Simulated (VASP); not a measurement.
Level of theory: PBE GGA, VASP's PBE PAW potentials (set 64) (plane waves; VASP 6.6.1).

VASP input:

INCAR:
```
! general
SYSTEM  = InP
PREC    = Accurate
ENCUT   = 520
LREAL   = F
LASPH   = T

! electronic loop
EDIFF   = 1E-6
NELM    = 100
ALGO    = Normal
LMAXMIX = 4

! smearing
ISMEAR  = 0
SIGMA   = 0.05

! functional
GGA     = PE

! output
LWAVE   = T
LCHARG  = F
```

### POSCAR
```
InP
1
    0.0000000000     2.9486296521     2.9486296521
    2.9486296521     0.0000000000     2.9486296521
    2.9486296521     2.9486296521     0.0000000000
In P
1 1
Direct
  0.0000000000   0.0000000000   0.0000000000
  0.2500000000   0.2500000000   0.2500000000
```

### KPOINTS
```
Automatic mesh
0
Gamma
 6 6 6
0 0 0
```

POTCAR, in this order: In_d P (PBE.64 set). Program: vasp_std.

Output of the run:

OSZICAR:
```
       N       E                     dE             d eps       ncg     rms          rms(c)
DAV:   1     0.117637806038E+03    0.11764E+03   -0.89635E+03   416   0.154E+03
DAV:   2    -0.177758085768E+00   -0.11782E+03   -0.11423E+03   431   0.335E+02
DAV:   3    -0.857667782295E+01   -0.83989E+01   -0.83518E+01   546   0.923E+01
DAV:   4    -0.879330534227E+01   -0.21663E+00   -0.21648E+00   467   0.168E+01
DAV:   5    -0.880441690748E+01   -0.11112E-01   -0.11111E-01   630   0.331E+00    0.553E+00
DAV:   6    -0.841137830441E+01    0.39304E+00   -0.76008E-01   628   0.157E+01    0.341E+00
DAV:   7    -0.838435398631E+01    0.27024E-01   -0.19561E-01   558   0.383E+00    0.123E+00
DAV:   8    -0.838471595267E+01   -0.36197E-03   -0.16421E-02   520   0.186E+00    0.377E-01
DAV:   9    -0.838551474429E+01   -0.79879E-03   -0.22468E-03   514   0.680E-01    0.199E-01
DAV:  10    -0.838556153354E+01   -0.46789E-04   -0.20330E-04   592   0.129E-01    0.142E-01
DAV:  11    -0.838560793609E+01   -0.46403E-04   -0.26370E-05   466   0.394E-02    0.570E-02
DAV:  12    -0.838562653691E+01   -0.18601E-04   -0.49787E-05   469   0.118E-01    0.225E-02
DAV:  13    -0.838562686368E+01   -0.32676E-06   -0.22280E-06   463   0.149E-02
   1 F= -.83856269E+01 E0= -.83856269E+01  d E =-.166963E-16
```

File OUTCAR:
```
------------------------ aborting loop because EDIFF is reached ----------------------------------------
  FORCE on cell =-STRESS in cart. coord.  units (eV):
  Direction    XX          YY          ZZ          XY          YZ          ZX
  --------------------------------------------------------------------------------------
  Total        0.6220731      0.6220731      0.6220731      0.0000000      0.0000000     -0.0000000
  in kB       19.4384350     19.4384350     19.4384350      0.0000000      0.0000000     -0.0000000
  external PRESSURE =      19.4384350 kB  Pullay stress =       0.0000000 kB
  volume of cell :       51.27
      direct lattice vectors                 reciprocal lattice vectors
     0.000000000  2.948629652  2.948629652    -0.169570295  0.169570295  0.169570295
     2.948629652  0.000000000  2.948629652     0.169570295 -0.169570295  0.169570295
     2.948629652  2.948629652  0.000000000     0.169570295  0.169570295 -0.169570295
  FREE ENERGIE OF THE ION-ELECTRON SYSTEM (eV)
  ---------------------------------------------------
  free  energy   TOTEN  =        -8.3856268637 eV

  energy  without entropy=       -8.3856268637  energy(sigma->0) =       -8.38562686
```
(Selected blocks of OUTCAR.)

The compound is InP in the zinc blende structure. The cell is not at its PBE minimum: the positive external pressure shows that it would expand if relaxed at this level.
